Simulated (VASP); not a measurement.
# KLuS2 (P1) in VASP: single point with r2SCAN

Aim: the single point of KLuS2 with r2SCAN.

Everything below comes from runs of VASP 6.6.1. Logs are shortened: lines on timing, memory, paths and dates and some standing lists are left out, and cuts for length are marked.

**1. The crystal as given**

The typed cell holds 4 atoms: a = 3.822 Å, b = 3.932 Å, c = 7.946 Å, α = 103.72°, β = 103.89°, γ = 59.75°.

The cell was built by a generator and needn't be a form met in nature.

**2. Single point, r2SCAN**

Contents of POSCAR:

```
KLuS2
1.0
    1.8764507400      3.3297650900      0.0066948700
   -1.9868945600      3.3935300400      0.0176938000
    0.0158346100     -2.2142388000      7.6315717900
Lu S K
1 2 1
Direct
    0.5073430000      0.5087910000      0.4827640000
    0.2787080000      0.1882040000      0.7100070000
    0.8000340000      0.7661430000      0.3146170000
    0.0246710000      0.9399620000      0.9897190000
```

Contents of INCAR.step1:

```
  PREC = Accurate
  ENCUT = 520
  ISMEAR = -5
  SIGMA = 0.0249
  LREAL = F
  LASPH = T
  NELM = 100
  NBANDS = 31
  GGA = PE
  ALGO = Normal
  EDIFF = 1E-4
  LWAVE = T
  LCHARG = F
```

Contents of INCAR.step2:

```
  PREC = Accurate
  ENCUT = 520
  EDIFF = 1E-7
  ISMEAR = 0
  SIGMA = 0.0249
  LREAL = F
  LASPH = T
  NELM = 100
  ALGO = Normal
  ISIF = 2
  LWAVE = F
  LCHARG = F
  METAGGA = R2SCAN
  LMIXTAU = T
  LORBIT = 11
  NBANDS = 31
  ISTART = 1
```

Contents of KPOINTS:

```
Automatic mesh
0
Gamma
  6 5 3
  0.5 0 0
```

Potentials or basis: VASP PAW PBE potentials, release 64 (Lu, S, K_sv).

Started as:

```sh
$ cat potpaw_PBE.64/Lu/POTCAR potpaw_PBE.64/S/POTCAR potpaw_PBE.64/K_sv/POTCAR > POTCAR
$ cp INCAR.step1 INCAR
$ mpirun -np 1 vasp_std > vasp.out
$ cp INCAR.step2 INCAR
$ mpirun -np 1 vasp_std > vasp.out
```

OUTCAR:

```text
PREC = Accurate
   ENCUT = 520
   EDIFF = 1E-7
   ISMEAR = 0
   LREAL = F
   LASPH = T
   NELM = 100
   ISIF = 2
   METAGGA = R2SCAN
   LORBIT = 11
   ISTART = 1

 ion  position               nearest neighbor table
   1  0.507  0.509  0.483-   3 2.50   3 2.56   3 2.67   2 2.70   2 2.88   2 2.93
   2  0.279  0.188  0.710-   1 2.70   1 2.88   1 2.93   4 3.03   4 3.11   4 3.14
   3  0.800  0.766  0.315-   1 2.50   1 2.56   1 2.67   4 3.22
   4  0.025  0.940  0.990-   2 3.03   2 3.11   2 3.14   3 3.22

  LATTYP: Found a triclinic cell.
 ALAT       =     3.8220999144
 B/A-ratio  =     1.0288697958
 C/A-ratio  =     2.0794449248
 COS(alpha) =     0.0051496811
 COS(beta)  =     0.2408482254
 COS(gamma) =     0.5037505326

  Lattice vectors:

 A1 = (   1.8764507400,   3.3297650900,   0.0066948700)
 A2 = (  -1.9868945600,   3.3935300400,   0.0176938000)
 A3 = (   1.8922853500,   1.1155262900,   7.6382666600)

Analysis of symmetry for initial positions (statically):
=====================================================================
 Subroutine PRICEL returns:
 Original cell was already a primitive cell.

 Routine SETGRP: Setting up the symmetry group for a
 triclinic supercell.

 Subroutine GETGRP returns: Found  1 space group operations
 (whereof  1 operations were pure point group operations)
 out of a pool of  2 trial point group operations.

The static configuration has the point symmetry C_1 .

Analysis of symmetry for dynamics (positions and initial velocities):
=====================================================================
 Subroutine PRICEL returns:
 Original cell was already a primitive cell.

 Routine SETGRP: Setting up the symmetry group for a
 triclinic supercell.

 Subroutine GETGRP returns: Found  1 space group operations
 (whereof  1 operations were pure point group operations)
 out of a pool of  2 trial point group operations.

The dynamic configuration has the point symmetry C_1 .

 Subroutine INISYM returns: Found  1 space group operations
 (whereof  1 operations are pure point group operations),
 and found     1 'primitive' translations

----------------------------------------------------------------------------------------

                                     Primitive cell

  volume of cell :      99.1895

  direct lattice vectors                    reciprocal lattice vectors
     1.876450740  3.329765090  0.006694870     0.261490952  0.152873184  0.043812354
    -1.986894560  3.393530040  0.017693800    -0.256339386  0.144371816  0.042420188
     0.015834610 -2.214238800  7.631571790     0.000364927 -0.000468836  0.130897820

  length of vectors
     3.822099914  3.932443159  7.946319411     0.306051059  0.297241609  0.130899168

  position of ions in fractional coordinates (direct lattice)
     0.507343000  0.508791000  0.482764000
     0.278708000  0.188204000  0.710007000
     0.800034000  0.766143000  0.314617000
     0.024671000  0.939962000  0.989719000

  ion indices of the primitive-cell ions
   primitive index   ion index
                 1           1
                 2           2
                 3           3
                 4           4

----------------------------------------------------------------------------------------

 KPOINTS: Automatic mesh

Automatic generation of k-mesh.
 Grid dimensions read from file:
 generate k-points for:    6    5    3

 Generating k-lattice:

  Cartesian coordinates                     Fractional coordinates (reciprocal lattice)
     0.043581825  0.025478864  0.007302059     0.166666667 -0.000000000  0.000000000
    -0.051267877  0.028874363  0.008484038    -0.000000000  0.200000000 -0.000000000
     0.000121642 -0.000156279  0.043632607     0.000000000  0.000000000  0.333333333

  Length of vectors
     0.051008510  0.059448322  0.043633056

  Shift w.r.t. Gamma in fractional coordinates (k-lattice)
     0.500000000  0.000000000  0.000000000

 Subroutine IBZKPT returns following result:
 ===========================================

 Found     45 irreducible k-points:

 Following reciprocal coordinates:
            Coordinates               Weight
  0.083333 -0.000000 -0.000000      2.000000
  0.250000  0.000000  0.000000      2.000000
  0.416667  0.000000  0.000000      2.000000
  0.083333  0.200000  0.000000      2.000000
  0.250000  0.200000  0.000000      2.000000
  0.416667  0.200000  0.000000      2.000000
[... 16 lines left out ...]
  0.250000  0.200000  0.333333      2.000000
  0.416667  0.200000  0.333333      2.000000
 [... further k-points ...]
   k-points           NKPTS =     45   k-points in BZ     NKDIM =     45   number of bands    NBANDS=     31
   number of dos      NEDOS =    301   number of ions     NIONS =      4
   total plane-waves  NPLWV =  50400
   dimension x,y,z NGX =    28 NGY =   30 NGZ =   60
   dimension x,y,z NGXF=    56 NGYF=   60 NGZF=  120
   ions per type =               1   2   1
   NGX,Y,Z   is equivalent  to a cutoff of  12.18, 12.68, 12.55 a.u.
   NGXF,Y,Z  is equivalent  to a cutoff of  24.36, 25.37, 25.11 a.u.
 SYSTEM =  unknown system
   PREC   = accura    normal or accurate (medium, high low for compatibility)
   ISTART =      1    job   : 0-new  1-cont  2-samecut
   ICHARG =      0    charge: 1-file 2-atom 10-const
   ISPIN  =      1    spin polarized calculation?
   LNONCOLLINEAR =      F non collinear calculations
   LSORBIT =      F    spin-orbit coupling
   LASPH  =      T    aspherical Exc in radial PAW
   ENCUT  =  520.0 eV  38.22 Ry    6.18 a.u.   7.11  7.31 14.77*2*pi/ulx,y,z
   NELM   =    100;   NELMIN=  2; NELMDL=  0     # of ELM steps
   EDIFF  = 0.1E-06   stopping-criterion for ELM
   LREAL  =      F    real-space projection
   EDIFFG = 0.1E-05   stopping-criterion for IOM
   NSW    =      0    number of steps for IOM
   IBRION =     -1    ionic relax: 0-MD 1-quasi-New 2-CG
   NFREE  =      0    steps in history (QN), initial steepest desc. (CG)
   ISIF   =      2    stress and relaxation
   ISYM   =      2    0-nonsym 1-usesym 2-fastsym
   POTIM  = 0.5000    time-step for ionic-motion
   TEBEG  =    0.0;   TEEND  =   0.0 temperature during run
   PSTRESS=    0.0 pullay stress
   NELECT =      46.0000    total number of electrons
   NUPDOWN=      -1.0000    fix difference up-down
   EMIN   =  10.00;   EMAX   =-10.00  energy-range for DOS
   EFERMI =   0.00;   METHOD = LEGACY
   ISMEAR =     0;   SIGMA  =   0.02  broadening in eV -4-tet -1-fermi 0-gaus
   EFERMI_NEDOS =   21; number of points for ismear=-14 and -15
   IALGO  =     38    algorithm
   IMIX   =      4    mixing-type and parameters
     AMIX     =   0.40;   BMIX     =  1.00
     AMIX_MAG =   1.60;   BMIX_MAG =  1.00
  volume/ion in A,a.u.               =      24.80       167.34
  Fermi-wavevector in a.u.,A,eV,Ry     =   1.267182  2.394626 21.847552  1.605750
  Thomas-Fermi vector in A             =   2.400343
   LORBIT       =     11    0 simple, 1 ext, 2 COOP (PROOUT), +10 PAW based schemes
   METAGGA = R2SCAN    functional components
   LHFCALC =     F    Hartree Fock is set to
   AEXX    =    0.0000 exact exchange contribution
   IVDW    =     0    specifies the selected vdW correction
   LEPSILON=     F    determine dielectric tensor
   LRPA    =     F    only Hartree local field effects (RPA)
 non-spin polarized calculation
 Gauss-broadening in eV      SIGMA  =   0.02
  energy-cutoff  :      520.00
  volume of cell :       99.19
 maximum number of plane-waves:      2686
   NGX = 15   NGY = 15   NGZ = 29

 number of electron      46.0000008 magnetization

 Free energy of the ion-electron system (eV)
  ---------------------------------------------------
  ext. energy  EPLUGINS =         0.00000000
  ---------------------------------------------------
  free energy    TOTEN  =       -68.21385052 eV

  energy without entropy =      -68.21385052  energy(sigma->0) =      -68.21385052

 E-fermi :   2.0597     XC(G=0):  -9.8046

 val. band max:        1.8019505992   @ k =   0.0833  -0.0000  -0.0000
 cond. band min:       4.3236319350   @ k =   0.4167   0.0000   0.3333
 fundamental gap:      2.5216813358
 Fermi energy:         2.0597077990

 k-point     1 :       0.0833   -0.0000   -0.0000
  band No.  band energies     occupation
      1     -54.9960      2.00000
      2     -29.0660      2.00000
      3     -25.0622      2.00000
      4     -25.0030      2.00000
      5     -24.9690      2.00000
      6     -11.9244      2.00000
[... 23 lines left out ...]
     30       8.5006      0.00000
     31       9.0608      0.00000

 k-point     2 :       0.2500    0.0000    0.0000
  band No.  band energies     occupation
      1     -54.9938      2.00000
      2     -29.0502      2.00000
      3     -25.0828      2.00000
      4     -25.0416      2.00000
      5     -24.9886      2.00000
      6     -11.9351      2.00000
[... 23 lines left out ...]
     30       8.6603      0.00000
     31       9.4290      0.00000

 k-point     3 :       0.4167    0.0000    0.0000
  band No.  band energies     occupation
      1     -54.9916      2.00000
      2     -29.0344      2.00000
      3     -25.1550      2.00000
      4     -25.0316      2.00000
      5     -25.0031      2.00000
      6     -12.1042      2.00000
[... 23 lines left out ...]
     30       8.9003      0.00000
     31       9.3681      0.00000

 k-point     4 :       0.0833    0.2000    0.0000
  band No.  band energies     occupation
      1     -54.9953      2.00000
      2     -29.0602      2.00000
      3     -25.0587      2.00000
      4     -25.0128      2.00000
      5     -24.9926      2.00000
      6     -11.8921      2.00000
[... 23 lines left out ...]
     30       8.8754      0.00000
     31       9.2240      0.00000

 k-point     5 :       0.2500    0.2000    0.0000
  band No.  band energies     occupation
      1     -54.9943      2.00000
      2     -29.0535      2.00000
      3     -25.0743      2.00000
      4     -25.0424      2.00000
      5     -24.9805      2.00000
      6     -11.9116      2.00000
[... 23 lines left out ...]
     30       8.9282      0.00000
     31       9.5944      0.00000
[... 542 lines left out ...]
     30       8.3375      0.00000
     31       9.0354      0.00000

 k-point    22 :       0.0833    0.2000    0.3333
  band No.  band energies     occupation
      1     -54.9953      2.00000
      2     -29.0602      2.00000
      3     -25.0586      2.00000
      4     -25.0128      2.00000
      5     -24.9926      2.00000
      6     -11.9386      2.00000
[... 23 lines left out ...]
     30       8.5109      0.00000
     31       9.0324      0.00000

 k-point    23 :       0.2500    0.2000    0.3333
  band No.  band energies     occupation
      1     -54.9943      2.00000
      2     -29.0536      2.00000
      3     -25.0743      2.00000
      4     -25.0423      2.00000
      5     -24.9805      2.00000
      6     -11.9038      2.00000
[... 23 lines left out ...]
     30       8.6680      0.00000
     31       8.9729      0.00000

 k-point    24 :       0.4167    0.2000    0.3333
  band No.  band energies     occupation
      1     -54.9923      2.00000
      2     -29.0388      2.00000
      3     -25.1309      2.00000
      4     -25.0325      2.00000
      5     -25.0063      2.00000
      6     -12.0293      2.00000
[... 23 lines left out ...]
     30       8.8122      0.00000
     31       9.6685      0.00000

 [... further k-points ...]

------------------------ aborting loop because EDIFF is reached ----------------------------------------

  FORCE on cell =-STRESS in cart. coord.  units (eV):
  Direction    XX          YY          ZZ          XY          YZ          ZX
  --------------------------------------------------------------------------------------
  -------------------------------------------------------------------------------------
  Total        2.2076863      2.1689953     -1.5138530      1.2781154      0.2883791      0.4282747
  in kB       35.6600883     35.0351242    -24.4528089     20.6450118      4.6581002      6.9177913
  external PRESSURE =      15.4141345 kB  Pullay stress =       0.0000000 kB

 VOLUME and BASIS-vectors are now :
 -----------------------------------------------------------------------------
  energy-cutoff  :      520.00
  volume of cell :       99.19
      direct lattice vectors                 reciprocal lattice vectors
     1.876450740  3.329765090  0.006694870     0.261490952  0.152873184  0.043812354
    -1.986894560  3.393530040  0.017693800    -0.256339386  0.144371816  0.042420188
     0.015834610 -2.214238800  7.631571790     0.000364927 -0.000468836  0.130897820

 POSITION                                       TOTAL-FORCE (eV/Angst)
 -----------------------------------------------------------------------------------
     -0.05127      2.34698      3.69665         0.784783     -0.114578      2.544072
      0.16028     -0.00542      5.42367        -0.328883      0.104833     -1.094633
     -0.01604      4.56722      2.41993        -0.474020     -0.123872     -1.384985
     -1.80564      1.08046      7.56991         0.018120      0.133618     -0.064453
 -----------------------------------------------------------------------------------
    total drift:                                0.014054      0.021226      0.014581

  FREE ENERGIE OF THE ION-ELECTRON SYSTEM (eV)
  ---------------------------------------------------
  free  energy   TOTEN  =       -68.2138505240 eV

  energy  without entropy=      -68.2138505240  energy(sigma->0) =      -68.21385052

 total charge

# of ion       s       p       d       f       tot
--------------------------------------------------
    1        2.205   6.095   0.773  14.040  23.113
    2        1.308   2.466   0.000   0.000   3.774
    3        1.310   2.545   0.000   0.000   3.855
    4        1.963   5.681   0.034   0.000   7.678
--------------------------------------------------
tot          6.786  16.787   0.807  14.040  38.420
```

Run time: 7.6 min. Hardware: 1 thread of Intel Xeon Platinum 8559C (Emerald Rapids), shared host; peak memory 0.33 GiB.

Results:

```
Free energy                                           : -68.2139 eV
Pressure                                              : 1.5 GPa
Largest force                                         : 2.665 eV/Å
Band gap on the k mesh                                : 2.52 eV, indirect (least direct gap 3.25 eV)
Valence electrons inside the program's atomic spheres : Lu 23.11; S 3.77, 3.85; K 7.68
```

Forces on the atoms (eV/Å):
```
Lu   0.785 -0.115  2.544
S   -0.329  0.105 -1.095
S   -0.474 -0.124 -1.385
K    0.018  0.134 -0.064
```

Caveat: the PAW data sets were made with another functional, which shifts forces and pressure a little; spin-orbit coupling is left out, which moves the levels of the heavy elements. A k mesh can miss the band edges.
